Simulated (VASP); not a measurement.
# Ba2Cr2S3 (a cell with a defect) in VASP: single point with PBE+U

Aim: the single point of Ba2Cr2S3 (a cell with a defect) with PBE+U.

Program: VASP 6.6.1. These are calculated values, not measurements. Logs are shortened: lines on timing, memory, paths and dates and some standing lists are left out, and cuts for length are marked.

## Step 1: Starting point

The cell holds a defect, 7 atoms: a = 4.251 Å, b = 4.793 Å, c = 9.406 Å, α = 90.05°, β = 90.07°, γ = 89.98°.

The cell was built by a generator and needn't be a form met in nature.

## Step 2: Single point, PBE+U, collinear spin, typed start

File INCAR:

```
ALGO = Fast
EDIFF = 1E-7
ENCUT = 520
GGA = PE
ISIF = 2
ISMEAR = -1
ISPIN = 2
ISYM = 0
LASPH = T
LCHARG = F
LDAU = T
LDAUJ = 0 0 0
LDAUL = -1 2 -1
LDAUPRINT = 1
LDAUTYPE = 2
LDAUU = 0 5.88 0
LMAXMIX = 4
LORBIT = 11
LREAL = F
LWAVE = F
MAGMOM = 0 0 3 3 0 0 0
NBANDS = 44
NELM = 150
PREC = Accurate
SIGMA = 0.1
```

File KPOINTS:

```
Automatic mesh
0
Gamma
  4 4 2
  0.5 0 0
```

File POSCAR:

```
Ba2Cr2S3
1.0
    4.2510600000      0.0006250000     -0.0024670000
    0.0007030000      4.7931790000     -0.0019050000
   -0.0054680000     -0.0037530000      9.4061030000
Ba Cr S
2 2 3
Direct
    0.2346570000      0.7406630000      0.3170890000
    0.7330500000      0.2182850000      0.6693170000
    0.7608710000      0.2521030000      0.0883680000
    0.2479910000      0.7359030000      0.8713020000
    0.8002640000      0.7800530000      0.0610630000
    0.7165390000      0.2524140000      0.3456360000
    0.2599740000      0.6895720000      0.6725350000
```

Potentials or basis: VASP PAW PBE potentials, release 64 (Ba_sv, Cr_pv, S).

Run with:

```
$ cat potpaw_PBE.64/Ba_sv/POTCAR potpaw_PBE.64/Cr_pv/POTCAR potpaw_PBE.64/S/POTCAR > POTCAR
$ mpirun -np 1 vasp_std > vasp.out
```

OUTCAR:

```text
EDIFF = 1E-7
   ENCUT = 520
   GGA = PE
   ISIF = 2
   ISMEAR = -1
   ISPIN = 2
   ISYM = 0
   LASPH = T
   LORBIT = 11
   LREAL = F
   NELM = 150
   PREC = Accurate

 ion  position               nearest neighbor table
   1  0.235  0.741  0.317-   5 3.04   6 3.12   6 3.21   6 3.23   6 3.31   7 3.35   5 3.41   3 3.76
                             3 3.83   3 3.89   3 3.96   2 4.55   2 4.56   2 4.66   2 4.67
   2  0.733  0.218  0.669-   7 3.02   6 3.05   7 3.18   7 3.24   7 3.38   4 3.64   4 3.71   4 3.74
                             4 3.81   3 3.95   1 4.55   1 4.56   1 4.66   1 4.67
   3  0.761  0.252  0.088-   5 2.28   6 2.43   5 2.55   1 3.76   1 3.83   1 3.89   2 3.95   1 3.96

   4  0.248  0.736  0.871-   7 1.88   5 2.62   5 2.96   2 3.64   2 3.71   2 3.74   2 3.81
   5  0.800  0.780  0.061-   3 2.28   3 2.55   4 2.62   4 2.96   1 3.04   1 3.41
   6  0.717  0.252  0.346-   3 2.43   2 3.05   1 3.12   1 3.21   1 3.23   1 3.31
   7  0.260  0.690  0.673-   4 1.88   2 3.02   2 3.18   2 3.24   1 3.35   2 3.38

IMPORTANT INFORMATION: All symmetrisations will be switched off!
NOSYMM: (Re-)initialisation of all symmetry stuff for point group C_1.

----------------------------------------------------------------------------------------

                                     Primitive cell

  volume of cell :     191.6595

  direct lattice vectors                    reciprocal lattice vectors
     4.251060000  0.000625000 -0.002467000     0.235235532 -0.000034447  0.000136734
     0.000703000  4.793179000 -0.001905000    -0.000030625  0.208629843  0.000083225
    -0.005468000 -0.003753000  9.406103000     0.000061691  0.000042244  0.106314007

  length of vectors
     4.251060762  4.793179430  9.406105338     0.235235574  0.208629861  0.106314033

  position of ions in fractional coordinates (direct lattice)
     0.234657000  0.740663000  0.317089000
     0.733050000  0.218285000  0.669317000
     0.760871000  0.252103000  0.088368000
     0.247991000  0.735903000  0.871302000
     0.800264000  0.780053000  0.061063000
     0.716539000  0.252414000  0.345636000
     0.259974000  0.689572000  0.672535000

  ion indices of the primitive-cell ions
   primitive index   ion index
                 1           1
                 2           2
                 3           3
                 4           4
                 5           5
                 6           6
                 7           7

----------------------------------------------------------------------------------------

 KPOINTS: Automatic mesh

Automatic generation of k-mesh.
 Grid dimensions read from file:
 generate k-points for:    4    4    2

 Generating k-lattice:

  Cartesian coordinates                     Fractional coordinates (reciprocal lattice)
     0.058808883 -0.000008612  0.000034184     0.250000000 -0.000000000  0.000000000
    -0.000007656  0.052157461  0.000020806     0.000000000  0.250000000  0.000000000
     0.000030845  0.000021122  0.053157003     0.000000000 -0.000000000  0.500000000

  Length of vectors
     0.058808893  0.052157465  0.053157016

  Shift w.r.t. Gamma in fractional coordinates (k-lattice)
     0.500000000  0.000000000  0.000000000

 Subroutine IBZKPT returns following result:
 ===========================================

 Found     16 irreducible k-points:

 Following reciprocal coordinates:
            Coordinates               Weight
  0.125000  0.000000  0.000000      2.000000
  0.375000 -0.000000  0.000000      2.000000
  0.125000  0.250000 -0.000000      2.000000
[... 101 lines left out ...]
  o =  0.8674  v = -0.0130 -0.0055  0.7814 -0.1703 -0.6002  0.0000  0.0000  0.0000  0.0000  0.0000      0.0000  0.0000  0.0000  0.0000  0.0000  0.0000  0.0000  0.0000  0.0000  0.0000
  o =  0.8954  v = -0.1403  0.0449  0.1400  0.9748 -0.0917  0.0000  0.0000  0.0000  0.0000  0.0000      0.0000  0.0000  0.0000  0.0000  0.0000  0.0000  0.0000  0.0000  0.0000  0.0000
  o =  0.9009  v = -0.9764  0.1535 -0.0043 -0.1419  0.0544  0.0000  0.0000  0.0000  0.0000  0.0000      0.0000  0.0000  0.0000  0.0000  0.0000  0.0000  0.0000  0.0000  0.0000  0.0000
  o =  0.9043  v =  0.1609  0.9843  0.0443 -0.0237  0.0519  0.0000  0.0000  0.0000  0.0000  0.0000      0.0000  0.0000  0.0000  0.0000  0.0000  0.0000  0.0000  0.0000  0.0000  0.0000

atom =   4  type =  2  l = 2

 onsite density matrix

spin component  1

  0.8811  0.0006  0.0012  0.0015  0.0015
  0.0006  0.8896 -0.0229  0.0034 -0.0140
  0.0012 -0.0229  0.8041  0.0113 -0.0338
  0.0015  0.0034  0.0113  0.8980  0.0090
  0.0015 -0.0140 -0.0338  0.0090  0.8709

spin component  2

  0.0027 -0.0020 -0.0000  0.0060 -0.0002
 -0.0020  0.0410  0.0123 -0.0009 -0.0048
 -0.0000  0.0123  0.1021 -0.0031 -0.0041
  0.0060 -0.0009 -0.0031  0.0532 -0.0035
 -0.0002 -0.0048 -0.0041 -0.0035  0.0054

 occupancies and eigenvectors

  o =  0.0019  v =  0.0000  0.0000  0.0000  0.0000  0.0000  0.9919  0.0497 -0.0099 -0.1161 -0.0066      0.0000  0.0000  0.0000  0.0000  0.0000  0.0000  0.0000  0.0000  0.0000  0.0000
  o =  0.0044  v =  0.0000  0.0000  0.0000  0.0000  0.0000  0.0094  0.1239  0.0283  0.0747  0.9890      0.0000  0.0000  0.0000  0.0000  0.0000  0.0000  0.0000  0.0000  0.0000  0.0000
  o =  0.0392  v =  0.0000  0.0000  0.0000  0.0000  0.0000 -0.0500  0.9721 -0.1968  0.0124 -0.1166      0.0000  0.0000  0.0000  0.0000  0.0000  0.0000  0.0000  0.0000  0.0000  0.0000
  o =  0.0540  v =  0.0000  0.0000  0.0000  0.0000  0.0000  0.1160 -0.0041  0.0581  0.9886 -0.0769      0.0000  0.0000  0.0000  0.0000  0.0000  0.0000  0.0000  0.0000  0.0000  0.0000
  o =  0.1049  v =  0.0000  0.0000  0.0000  0.0000  0.0000 -0.0072  0.1927  0.9783 -0.0595 -0.0476      0.0000  0.0000  0.0000  0.0000  0.0000  0.0000  0.0000  0.0000  0.0000  0.0000
  o =  0.7815  v = -0.0159  0.2410  0.8826 -0.1224  0.3843  0.0000  0.0000  0.0000  0.0000  0.0000      0.0000  0.0000  0.0000  0.0000  0.0000  0.0000  0.0000  0.0000  0.0000  0.0000
  o =  0.8808  v =  0.9664 -0.0674  0.1220 -0.0433 -0.2117  0.0000  0.0000  0.0000  0.0000  0.0000      0.0000  0.0000  0.0000  0.0000  0.0000  0.0000  0.0000  0.0000  0.0000  0.0000
  o =  0.8832  v = -0.2376 -0.2527  0.4424  0.2259 -0.7956  0.0000  0.0000  0.0000  0.0000  0.0000      0.0000  0.0000  0.0000  0.0000  0.0000  0.0000  0.0000  0.0000  0.0000  0.0000
  o =  0.8971  v =  0.0303  0.9122 -0.0917  0.2967 -0.2656  0.0000  0.0000  0.0000  0.0000  0.0000      0.0000  0.0000  0.0000  0.0000  0.0000  0.0000  0.0000  0.0000  0.0000  0.0000
  o =  0.9011  v = -0.0921  0.2035 -0.0442 -0.9187 -0.3226  0.0000  0.0000  0.0000  0.0000  0.0000      0.0000  0.0000  0.0000  0.0000  0.0000  0.0000  0.0000  0.0000  0.0000  0.0000

 number of electron      62.0000009 magnetization       9.9229651

 Free energy of the ion-electron system (eV)
  ---------------------------------------------------
  ext. energy  EPLUGINS =         0.00000000
  ---------------------------------------------------
  free energy    TOTEN  =       -34.91444289 eV

  energy without entropy =      -34.88420440  energy(sigma->0) =      -34.89932364

 E-fermi :   4.2160     XC(G=0):  -8.9762

 val. band max:        4.1893374681   @ k =   0.3750   0.2500   0.5000
 cond. band min:       4.2169512400   @ k =  -0.3750   0.2500   0.5000
 fundamental gap:      0.0276137720
 Fermi energy:         4.2159990410

 spin component 1

 k-point     1 :       0.1250    0.0000    0.0000
  band No.  band energies     occupation
      1     -39.1036      1.00000
      2     -38.9656      1.00000
      3     -38.8921      1.00000
      4     -38.8448      1.00000
      5     -38.8071      1.00000
      6     -38.6514      1.00000
[... 725 lines left out ...]
     42       7.9230      0.00000
     43       8.2011      0.00000
 Fermi energy:         4.2159990410

 spin component 2

 k-point     1 :       0.1250    0.0000    0.0000
  band No.  band energies     occupation
      1     -35.2271      1.00000
      2     -34.9996      1.00000
      3     -34.7658      1.00000
      4     -34.7408      1.00000
      5     -34.7154      1.00000
      6     -34.5555      1.00000
[... 725 lines left out ...]
     42       9.6974      0.00000
     43      10.2287      0.00000
 [bands above 43 left out]

------------------------ aborting loop because EDIFF is reached ----------------------------------------

  FORCE on cell =-STRESS in cart. coord.  units (eV):
  Direction    XX          YY          ZZ          XY          YZ          ZX
  --------------------------------------------------------------------------------------
  -------------------------------------------------------------------------------------
  Total        2.3935037      3.6345684     22.4842579     -0.7632105      3.4719245     -0.5321135
  in kB       20.0084892     30.3831671    187.9571076     -6.3800564     29.0235453     -4.4482016
  external PRESSURE =      79.4495879 kB  Pullay stress =       0.0000000 kB

 VOLUME and BASIS-vectors are now :
 -----------------------------------------------------------------------------
  energy-cutoff  :      520.00
  volume of cell :      191.66
      direct lattice vectors                 reciprocal lattice vectors
     4.251060000  0.000625000 -0.002467000     0.235235532 -0.000034447  0.000136734
     0.000703000  4.793179000 -0.001905000    -0.000030625  0.208629843  0.000083225
    -0.005468000 -0.003753000  9.406103000     0.000061691  0.000042244  0.106314007

 POSITION                                       TOTAL-FORCE (eV/Angst)
 -----------------------------------------------------------------------------------
      0.99633      3.54909      2.98058         0.202202      0.104899      0.275936
      3.11273      1.04423      6.29344         0.290487     -0.204965     -0.078276
      3.23420      1.20852      0.82884        -0.073722      1.386413     -0.451180
      1.04998      3.52420      8.19354        -0.324320      1.164563     10.954197
      3.40218      3.73920      0.57090        -0.283250     -1.559777     -0.989058
      3.04434      1.20902      3.24884         0.090704     -0.098087      0.864995
      1.10197      3.30288      6.32398         0.097900     -0.793045    -10.576614
 -----------------------------------------------------------------------------------
    total drift:                                0.000595      0.000035     -0.000236

  FREE ENERGIE OF THE ION-ELECTRON SYSTEM (eV)
  ---------------------------------------------------
  free  energy   TOTEN  =       -34.9144428874 eV

  energy  without entropy=      -34.8842043967  energy(sigma->0) =      -34.89932364

 total charge

# of ion       s       p       d       tot
------------------------------------------
    1        2.008   5.613   0.296   7.917
    2        2.012   5.603   0.317   7.932
    3        0.215   6.153   4.343  10.711
    4        0.305   6.235   4.516  11.056
    5        1.319   2.438   0.000   3.757
    6        1.322   2.443   0.000   3.765
    7        1.336   2.531   0.000   3.867
--------------------------------------------------
tot          8.517  31.016   9.473  49.006

 magnetization (x)

# of ion       s       p       d       tot
------------------------------------------
    1        0.001   0.002   0.028   0.031
    2        0.005   0.015   0.075   0.095
    3        0.054   0.041   4.134   4.230
    4        0.075   0.038   4.119   4.232
    5       -0.005  -0.053   0.000  -0.057
    6       -0.000  -0.020   0.000  -0.020
    7       -0.008  -0.052   0.000  -0.060
--------------------------------------------------
tot          0.122  -0.028   8.357   8.451
```

It took 4.7 min on 1 thread of AMD EPYC 9R45 (Zen 5), shared host; peak memory 0.43 GiB.

Results:

```yaml
Free_energy: -34.9144 eV
Pressure: 7.9 GPa
Largest_force: 11.021 eV/Å
Band_gap_on_the_k_mesh: none (metal or under the smearing width)
Net_moment: 9.92 μB per cell
Site_moments: Ba +0.03, +0.10; Cr +4.23; S -0.06, -0.02 μB
Valence_electrons_inside_the_program's_atomic_spheres: Ba 7.92, 7.93; Cr 10.71, 11.06; S 3.76, 3.77, 3.87
```

Forces in eV/Å, atoms in the order of the input:
```
Ba    0.202   0.105   0.276
Ba    0.290  -0.205  -0.078
Cr   -0.074   1.386  -0.451
Cr   -0.324   1.165  10.954
S    -0.283  -1.560  -0.989
S     0.091  -0.098   0.865
S     0.098  -0.793 -10.577
```

Levels at points of the mesh, in eV from the Fermi level:
Spin up:
```tsv
k point	band 34	band 35	band 36	band 37	band 38	band 39
(0.12, 0.00, 0.00)	-1.33	-0.94	-0.52	0.35	0.80	1.71
```
Spin down:
```
           k point  band 22  band 23  band 24  band 25  band 26  band 27  band 28  band 29  band 30  band 31
(0.12, 0.00, 0.00)    -3.25    -3.08    -2.69    -2.48    -2.34     0.01     0.80     1.21     2.09     2.38
```

Eigenvalues of the final occupation matrices:
```
    site  spin  trace               eigenvalues
site 3 d     1   4.26  0.69 0.87 0.90 0.90 0.90
site 3 d     2   0.11  0.01 0.01 0.01 0.02 0.06
site 4 d     1   4.34  0.78 0.88 0.88 0.90 0.90
site 4 d     2   0.20  0.00 0.00 0.04 0.05 0.10
```

Caveat: the k mesh is coarse (spacing up to 0.37 Å⁻¹), so the values aren't converged. The state reached can hang on the start; a lower one may exist.
